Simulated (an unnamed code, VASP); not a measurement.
# SiC ((4,0) SiC nanotube): VASP beside the unnamed code, part 2 of 2

Wanted: the spread between two codes on one cell, functional and k mesh. Of the first pair: The structure shown is the start of the unnamed-code relaxation below; VASP solves that cell, so the two are compared at the walk's first step.

VASP 6.6.1 and the unnamed code.

So far: The structure; the unnamed code: relaxation, PBE.

**3. VASP: single point, PBE, start cell, pair 1**

Level of this step: PBE; plane waves and PAW (Si, C) (VASP).

The same cell, functional, mesh and smearing now go to VASP, with its own data sets.

Lines of VASP's logs that name or quote its potential files are left out.

INCAR

```
SYSTEM = SiC
PREC = Accurate
ENCUT = 520
EDIFF = 1E-06
NELM = 120
ISMEAR = -1
SIGMA = 0.05
LREAL = .FALSE.
ALGO = Normal
GGA = PE
NBANDS = 48
LORBIT = 11
LWAVE = .FALSE.
LCHARG = .FALSE.
ISIF = 2
LASPH = .TRUE.
GGA_COMPAT = .FALSE.
KPAR = 4
```

POSCAR

```
SiC
1.0
   10.7480000000      0.0000000000      0.0000000000
    0.0000000000     10.7480000000      0.0000000000
    0.0000000000      0.0000000000      5.3700000000
Si C
8 8
Direct
    0.3163379233      0.4999773911      0.0000000000
    0.4999773911      0.6836169520      0.0000000000
    0.4999773911      0.3163379233      0.0000000000
    0.6836169520      0.4999773911      0.0000000000
    0.3701246744      0.6298302010      0.5000000000
    0.3701246744      0.3701246744      0.5000000000
    0.6298302010      0.6298302010      0.5000000000
    0.6298302010      0.3701246744      0.5000000000
    0.3163379233      0.4999773911      0.3333333333
    0.4999773911      0.6836169520      0.3333333333
    0.4999773911      0.3163379233      0.3333333333
    0.6836169520      0.4999773911      0.3333333333
    0.3701246744      0.6298302010      0.8333333333
    0.3701246744      0.3701246744      0.8333333333
    0.6298302010      0.6298302010      0.8333333333
    0.6298302010      0.3701246744      0.8333333333
```

KPOINTS

```
Automatic mesh
0
Gamma
1 1 15
0 0 0
```

The projector-augmented-wave data sets are Si and C (PBE family, release 64).

Command:

```
mpirun -np 4 vasp_std
```

Numbers of over 12 decimals in the logs are rounded to 6 here.

Output:

```text
[banner, memory and clock lines left out]
running    4 mpi-ranks, on    1 nodes
 distrk:  each k-point on    1 cores,    4 groups
 distr:  one band on    1 cores,    1 groups

 POSCAR found type information on POSCAR SiC
 POSCAR found :  2 types and      16 ions
 LDA part: xc-table for (Slater+PW92), standard interpolation
 POSCAR, INCAR and KPOINTS ok, starting setup
 FFT: planning ... GRIDC
 FFT: planning ... GRID_SOFT
 FFT: planning ... GRID
 WAVECAR not read
 entering main loop
       N       E                     dE             d eps       ncg     rms          rms(c)
DAV:   1     0.417111055558E+03    0.41711E+03   -0.22928E+04   768   0.101E+03
DAV:   2    -0.504081363176E+02   -0.46752E+03   -0.44178E+03  1120   0.213E+02
DAV:   3    -0.125978789960E+03   -0.75571E+02   -0.74041E+02   960   0.846E+01
DAV:   4    -0.130120959704E+03   -0.41422E+01   -0.41328E+01   992   0.246E+01
DAV:   5    -0.130276049087E+03   -0.15509E+00   -0.15501E+00  1080   0.416E+00    0.292E+01
DAV:   6    -0.105110080232E+03    0.25166E+02   -0.70013E+01   888   0.266E+01    0.121E+01
DAV:   7    -0.104577315309E+03    0.53276E+00   -0.43707E+00   984   0.701E+00    0.574E+00
DAV:   8    -0.104190130789E+03    0.38718E+00   -0.67201E-01  1032   0.278E+00    0.226E+00
DAV:   9    -0.104136998595E+03    0.53132E-01   -0.10096E+00   960   0.226E+00    0.177E+00
DAV:  10    -0.104051711962E+03    0.85287E-01   -0.14013E-01   984   0.146E+00    0.449E-01
DAV:  11    -0.104042977235E+03    0.87347E-02   -0.70370E-02  1016   0.869E-01    0.501E-01
DAV:  12    -0.104040902067E+03    0.20752E-02   -0.80086E-03   864   0.427E-01    0.214E-01
DAV:  13    -0.104046957144E+03   -0.60551E-02   -0.16072E-02   800   0.401E-01    0.143E-01
DAV:  14    -0.104050229830E+03   -0.32727E-02   -0.66003E-03   880   0.225E-01    0.190E-01
DAV:  15    -0.104052302736E+03   -0.20729E-02   -0.40235E-03   960   0.171E-01    0.447E-02
DAV:  16    -0.104055153717E+03   -0.28510E-02   -0.65142E-04   936   0.924E-02    0.358E-02
DAV:  17    -0.104055844483E+03   -0.69077E-03   -0.15728E-04   912   0.520E-02    0.443E-02
DAV:  18    -0.104056064023E+03   -0.21954E-03   -0.40397E-05   928   0.305E-02    0.123E-02
DAV:  19    -0.104056075094E+03   -0.11071E-04   -0.11521E-05   968   0.132E-02    0.553E-03
DAV:  20    -0.104056075378E+03   -0.28477E-06   -0.28420E-06   704   0.645E-03
   1 F= -.10405608E+03 E0= -.10400485E+03  d E =-.102460E+00
```

From OUTCAR (step 3):

```text
ion  position               nearest neighbor table
   1  0.316  0.500  0.000-  14 1.76  13 1.76   9 1.79   3 2.79   2 2.79   6 3.08   6 3.08   5 3.08
                             5 3.08
   2  0.500  0.684  0.000-  13 1.76  15 1.76  10 1.79   1 2.79   4 2.79   5 3.08   5 3.08   7 3.08
                             7 3.08
   3  0.500  0.316  0.000-  14 1.76  16 1.76  11 1.79   1 2.79   4 2.79   6 3.08   6 3.08   8 3.08
                             8 3.08
   4  0.684  0.500  0.000-  16 1.76  15 1.76  12 1.79   3 2.79   2 2.79   8 3.08   8 3.08   7 3.08
                             7 3.08
   5  0.370  0.630  0.500-  10 1.76   9 1.76  13 1.79   7 2.79   6 2.79   2 3.08   2 3.08   1 3.08
                             1 3.08
   6  0.370  0.370  0.500-   9 1.76  11 1.76  14 1.79   8 2.79   5 2.79   3 3.08   1 3.08   1 3.08
                             3 3.08
   7  0.630  0.630  0.500-  10 1.76  12 1.76  15 1.79   8 2.79   5 2.79   4 3.08   2 3.08   2 3.08
                             4 3.08
   8  0.630  0.370  0.500-  12 1.76  11 1.76  16 1.79   7 2.79   6 2.79   4 3.08   4 3.08   3 3.08
                             3 3.08
   9  0.316  0.500  0.333-   6 1.76   5 1.76   1 1.79
  10  0.500  0.684  0.333-   5 1.76   7 1.76   2 1.79
  11  0.500  0.316  0.333-   6 1.76   8 1.76   3 1.79
  12  0.684  0.500  0.333-   8 1.76   7 1.76   4 1.79
  13  0.370  0.630  0.833-   2 1.76   1 1.76   5 1.79
  14  0.370  0.370  0.833-   1 1.76   3 1.76   6 1.79
  15  0.630  0.630  0.833-   2 1.76   4 1.76   7 1.79
  16  0.630  0.370  0.833-   4 1.76   3 1.76   8 1.79

  LATTYP: Found a simple tetragonal cell.
 ALAT       =    10.7480000000
 C/A-ratio  =     0.4996278377

 Subroutine GETGRP returns: Found  8 space group operations
 (whereof  2 operations were pure point group operations)

The static configuration has the point symmetry C_1h.
 The point group associated with its full space group is C_4v.

 Found      8 irreducible k-points:

   k-points           NKPTS =      8   k-points in BZ     NKDIM =      8   number of bands    NBANDS=     48

   dimension x,y,z NGX =    80 NGY =   80 NGZ =   40
   dimension x,y,z NGXF=   160 NGYF=  160 NGZF=   80

   ENCUT  =  520.0 eV  38.22 Ry    6.18 a.u.  19.98 19.98  9.98*2*pi/ulx,y,z

   NELECT =      64.0000    total number of electrons

 k-points in reciprocal lattice and weights: Automatic mesh
   0.00000000  0.00000000  0.00000000       0.067
   0.00000000  0.00000000  0.06666667       0.133
   0.00000000  0.00000000  0.13333333       0.133
   0.00000000  0.00000000  0.20000000       0.133
   0.00000000  0.00000000  0.26666667       0.133
   0.00000000  0.00000000  0.33333333       0.133
   0.00000000  0.00000000  0.40000000       0.133
   0.00000000  0.00000000  0.46666667       0.133

 average (electrostatic) potential at core
       1 -90.2972       2 -90.2972       3 -90.2972       4 -90.2972       5 -90.3002
       6 -90.3002       7 -90.3002       8 -90.3002       9 -54.7877      10 -54.7877
      11 -54.7877      12 -54.7877      13 -54.8042      14 -54.8042      15 -54.8042
      16 -54.8042

 E-fermi :  -1.2475

 k-point     1 :       0.0000    0.0000    0.0000
  band No.  band energies     occupation
    ...
     29      -1.6701      1.99957
     30      -1.5620      1.99630
     31      -1.5620      1.99630
     32      -1.4024      1.91371
     33      -1.3815      1.87172
     34       0.5454      0.00000
     35       0.5454      0.00000
     36       0.7755      0.00000
     37       1.7673      0.00000
     38       1.9046      0.00000
    ...

 k-point     2 :       0.0000    0.0000    0.0667
  band No.  band energies     occupation
    ...
     29      -1.6192      1.99882
     30      -1.6192      1.99882
     31      -1.6129      1.99866
     32      -1.3961      1.90267
     33      -1.3757      1.85713
     34       0.5889      0.00000
     35       0.5889      0.00000
     36       0.7985      0.00000
     37       1.7388      0.00000
     38       1.8729      0.00000
    ...

 k-point     3 :       0.0000    0.0000    0.1333
  band No.  band energies     occupation
    ...
     29      -1.7743      1.99995
     30      -1.7743      1.99995
     31      -1.4647      1.97439
     32      -1.3783      1.86390
     33      -1.3595      1.80758
     34       0.7053      0.00000
     35       0.7053      0.00000
     36       0.8440      0.00000
     37       1.6580      0.00000
     38       1.7839      0.00000
    ...

  Total       19.4200221     19.4200221      4.1415114      0.0000000     -0.0000000      0.0000000
  in kB       50.1569017     50.1569017     10.6964544      0.0000000     -0.0000000      0.0000000
  external PRESSURE =      37.0034193 kB  Pullay stress =       0.0000000 kB

  energy-cutoff  :      520.00
  volume of cell :      620.34
      direct lattice vectors                 reciprocal lattice vectors
    10.748000000  0.000000000  0.000000000     0.093040566  0.000000000  0.000000000
     0.000000000 10.748000000  0.000000000     0.000000000  0.093040566  0.000000000
     0.000000000  0.000000000  5.370000000     0.000000000  0.000000000  0.186219739

 POSITION                                       TOTAL-FORCE (eV/Angst)
 -----------------------------------------------------------------------------------
      3.40000      5.37376      0.00000        -0.337995     -0.000000      0.947445
      5.37376      7.34752      0.00000         0.000000      0.337995      0.947445
      5.37376      3.40000      0.00000         0.000000     -0.337995      0.947445
      7.34752      5.37376      0.00000         0.337995     -0.000000      0.947445
      3.97810      6.76942      2.68500        -0.214688      0.214688      0.897116
      3.97810      3.97810      2.68500        -0.214688     -0.214688      0.897116
      6.76942      6.76942      2.68500         0.214688      0.214688      0.897116
      6.76942      3.97810      2.68500         0.214688     -0.214688      0.897116
      3.40000      5.37376      1.79000        -2.155937     -0.000000     -0.928343
      5.37376      7.34752      1.79000         0.000000      2.155937     -0.928343
      5.37376      3.40000      1.79000         0.000000     -2.155937     -0.928343
      7.34752      5.37376      1.79000         2.155937     -0.000000     -0.928343
      3.97810      6.76942      4.47500        -1.507423      1.507423     -0.916218
      3.97810      3.97810      4.47500        -1.507423     -1.507423     -0.916218
      6.76942      6.76942      4.47500         1.507423      1.507423     -0.916218
      6.76942      3.97810      4.47500         1.507423     -1.507423     -0.916218
 -----------------------------------------------------------------------------------
    total drift:                               -0.001824      0.000480      0.000572

  FREE ENERGIE OF THE ION-ELECTRON SYSTEM (eV)
  ---------------------------------------------------
  free  energy   TOTEN  =      -104.0560753784 eV

  energy  without entropy=     -103.9536157188  energy(sigma->0) =     -104.00484555

 total charge
# of ion       s       p       d       tot
------------------------------------------
    1        0.746   1.002   0.000   1.747
    2        0.746   1.002   0.000   1.747
    3        0.746   1.002   0.000   1.747
    4        0.746   1.002   0.000   1.747
    5        0.746   1.001   0.000   1.747
    6        0.746   1.001   0.000   1.747
    7        0.746   1.001   0.000   1.747
    8        0.746   1.001   0.000   1.747
    9        0.862   1.697   0.000   2.559
   10        0.862   1.697   0.000   2.559
   11        0.862   1.697   0.000   2.559
   12        0.862   1.697   0.000   2.559
   13        0.862   1.697   0.000   2.559
   14        0.862   1.697   0.000   2.559
   15        0.862   1.697   0.000   2.559
   16        0.862   1.697   0.000   2.559
--------------------------------------------------
tot         12.863  21.584   0.000  34.448

[... 3 further parts left out ...]
```

**4. Differences**

Known differences besides the potentials themselves: the cutoff is 420 eV in the unnamed code and 520 eV in VASP. Total energies have different zeros and are not compared.

Forces on 10 of the 16 atoms, those with the largest forces and the largest differences (eV/Å; atoms numbered as in POSCAR):

| atom | unnamed code x, y, z | VASP x, y, z |
| --- | --- | --- |
| Si6 | -0.217, -0.217, 0.891 | -0.215, -0.215, 0.897 |
| Si7 | 0.217, 0.217, 0.891 | 0.215, 0.215, 0.897 |
| Si8 | 0.217, -0.217, 0.891 | 0.215, -0.215, 0.897 |
| C9 | -2.155, 0.000, -0.923 | -2.156, 0.000, -0.928 |
| C10 | 0.000, 2.155, -0.923 | 0.000, 2.156, -0.928 |
| C11 | 0.000, -2.155, -0.923 | 0.000, -2.156, -0.928 |
| C12 | 2.155, 0.000, -0.923 | 2.156, 0.000, -0.928 |
| C14 | -1.507, -1.507, -0.911 | -1.507, -1.507, -0.916 |
| C15 | 1.507, 1.507, -0.911 | 1.507, 1.507, -0.916 |
| C16 | 1.507, -1.507, -0.911 | 1.507, -1.507, -0.916 |

The forces differ by 3.4 meV/Å r.m.s., which is 0.3 % of the r.m.s. force of 1.033 eV/Å (both taken over all components).

**5. The unnamed code: relaxation, PBE**

This run makes the geometry at which the two programs are then compared. The cell compared in this pair holds 608.64 Å³, against 620.34 Å³ for the pair before.

The structure compared here is the end of the unnamed-code relaxation.

This is the run of step 2 again, met here at its other cell.

**6. VASP: single point, PBE, cell relaxed in part, pair 2**

The same cell, functional, mesh and smearing now go to VASP, with its own data sets.

Edit INCAR of step 3 so:

```diff
@@ -2,3 +2,3 @@
 PREC = Accurate
-ENCUT = 520
+ENCUT = 600
 EDIFF = 1E-06
```

POSCAR

```
SiC
1.0
   10.7480000000      0.0000000000      0.0000000000
    0.0000000000     10.7480000000      0.0000000000
    0.0000000000      0.0000000000      5.2687590786
Si C
8 8
Direct
    0.3163193008      0.4999774326      0.9982420602
    0.4999774326      0.6836355645      0.9982420602
    0.4999774326      0.3163193008      0.9982420602
    0.6836355645      0.4999774326      0.9982420602
    0.3703491690      0.6296056962      0.4976181778
    0.3703491690      0.3703491690      0.4976181778
    0.6296056962      0.6296056962      0.4976181778
    0.6296056962      0.3703491690      0.4976181778
    0.2964513842      0.4999774326      0.3354967080
    0.4999774326      0.7035034810      0.3354967080
    0.4999774326      0.2964513842      0.3354967080
    0.7035034810      0.4999774326      0.3354967080
    0.3564198054      0.6435350598      0.8353097200
    0.3564198054      0.3564198054      0.8353097200
    0.6435350598      0.6435350598      0.8353097200
    0.6435350598      0.3564198054      0.8353097200
```

KPOINTS is that of step 3.

Command:

```
mpirun -np 4 vasp_std
```

Output:

```text
[... set-up lines as in an earlier step ...]
 entering main loop
       N       E                     dE             d eps       ncg     rms          rms(c)
DAV:   1     0.413397474197E+03    0.41340E+03   -0.24548E+04   768   0.114E+03
DAV:   2    -0.503618121309E+02   -0.46376E+03   -0.43773E+03  1096   0.217E+02
DAV:   3    -0.123700527874E+03   -0.73339E+02   -0.72003E+02  1000   0.836E+01
DAV:   4    -0.127609017972E+03   -0.39085E+01   -0.38968E+01  1072   0.233E+01
[...]
DAV:  17    -0.105820447617E+03   -0.30393E-03   -0.38025E-05   976   0.276E-02    0.109E-02
DAV:  18    -0.105820567895E+03   -0.12028E-03   -0.25726E-05   920   0.173E-02    0.469E-03
DAV:  19    -0.105820567252E+03    0.64253E-06   -0.15647E-06   792   0.438E-03
   1 F= -.10582057E+03 E0= -.10577575E+03  d E =-.896332E-01
```

Parts of OUTCAR (step 6):

```text
  Total        0.0429752      0.0429752     -0.2538991      0.0000000      0.0000000      0.0000000
  in kB        0.1131266      0.1131266     -0.6683564      0.0000000      0.0000000      0.0000000
  external PRESSURE =      -0.1473677 kB  Pullay stress =       0.0000000 kB

 POSITION                                       TOTAL-FORCE (eV/Angst)
 -----------------------------------------------------------------------------------
      3.39980      5.37376      5.25950        -0.002713      0.000000      0.031374
      5.37376      7.34772      5.25950         0.000000      0.002713      0.031374
      5.37376      3.39980      5.25950         0.000000     -0.002713      0.031374
      7.34772      5.37376      5.25950         0.002713      0.000000      0.031374
      3.98051      6.76700      2.62183        -0.002279      0.002279      0.032012
      3.98051      3.98051      2.62183        -0.002279     -0.002279      0.032012
      6.76700      6.76700      2.62183         0.002279      0.002279      0.032012
      6.76700      3.98051      2.62183         0.002279     -0.002279      0.032012
      3.18626      5.37376      1.76765        -0.013891      0.000000     -0.031901
      5.37376      7.56126      1.76765         0.000000      0.013891     -0.031901
      5.37376      3.18626      1.76765         0.000000     -0.013891     -0.031901
      7.56126      5.37376      1.76765         0.013891      0.000000     -0.031901
      3.83080      6.91671      4.40105        -0.010058      0.010058     -0.031485
      3.83080      3.83080      4.40105        -0.010058     -0.010058     -0.031485
      6.91671      6.91671      4.40105         0.010058      0.010058     -0.031485
      6.91671      3.83080      4.40105         0.010058     -0.010058     -0.031485
 -----------------------------------------------------------------------------------
    total drift:                               -0.000000      0.000002     -0.000664

  FREE ENERGIE OF THE ION-ELECTRON SYSTEM (eV)
  ---------------------------------------------------
  free  energy   TOTEN  =      -105.8205672521 eV

  energy  without entropy=     -105.7309340775  energy(sigma->0) =     -105.77575066

[... 1 part as in an earlier step ...]

[... 2 further parts left out ...]
[key lines of the parts left out:]
E-fermi :  -1.6431
```

**7. Comparison**

What differs besides the data sets and the points named for the pairs above, as far as they apply: the cutoff is 420 eV in the unnamed code and 600 eV in VASP; the unnamed code's pressure holds a Pulay correction, VASP's none. Total energies have different zeros and are not compared.

Compared:

| quantity | unnamed code | VASP | difference |
| --- | --- | --- | --- |
| pressure (GPa) | 0.03 | -0.01 | +0.04 |

The largest component of a force difference here is 7 meV/Å.

**8. What came out**

| Property | Result |
| --- | --- |
| r.m.s. force difference (single point, PBE, start cell, pair 1) | 0.33 % of the r.m.s. force |
| difference in pressure (single point, PBE, cell relaxed in part, pair 2) | 0.045 GPa |

What this shows: The r.m.s. force difference is 0.33 % of the r.m.s. force (single point, PBE, start cell, pair 1), within the 3 % picked in this series as the mark of a large difference. How closely two codes agree says nothing of how well the functional describes the real material.

[Lines on the potential files, build, host, timing and source positions are cut from VASP's logs without a mark.]

[Logs are printed without paths, hosts, clocks, repeated set-up lines and the standing remarks that a program may print on its own settings, such as how far it seeks lower states.]

[Hosts, paths, dates, database ids (printed as entryN), source tags and the programs' standing remarks are cut or masked in the printed files.]

[VASP runs that did not converge can be left out without a line of their own.]
